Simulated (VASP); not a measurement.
A 63-atom supercell of SiC (zinc blende) holds V on the Si site with a neighbouring C vacancy in charge state +1. It is relaxed twice, with the total moment held at 0 and at 2 μB. Method: PBE GGA, VASP's PBE PAW potentials (set 64) (plane waves; VASP 6.6.1). Numerical set-up: PREC = Normal, LREAL = Auto, ISYM = 0, NELECT = 260.0, EDIFF = 1E-5, 400 eV cut-off, 1×1×1 Γ-centred mesh, Gaussian smearing of 0.050 eV, potentials Si C V_sv.

The cell is charged, with a uniform compensating background. The supercell is sampled at Γ alone, which is coarse: total energies, pressure and levels can be off, energies of defects by several tenths of an eV.

Question: Which spin state lies lower, and by how much?

Answer: The state with 2 μB lies lower, by 0.16 eV.

The cell is a supercell with a defect, built from SiC (zinc blende). The run at 0 μB is not spin-polarised, so an open-shell state with zero total moment was not tried. The run at 2 μB is spin-polarised.
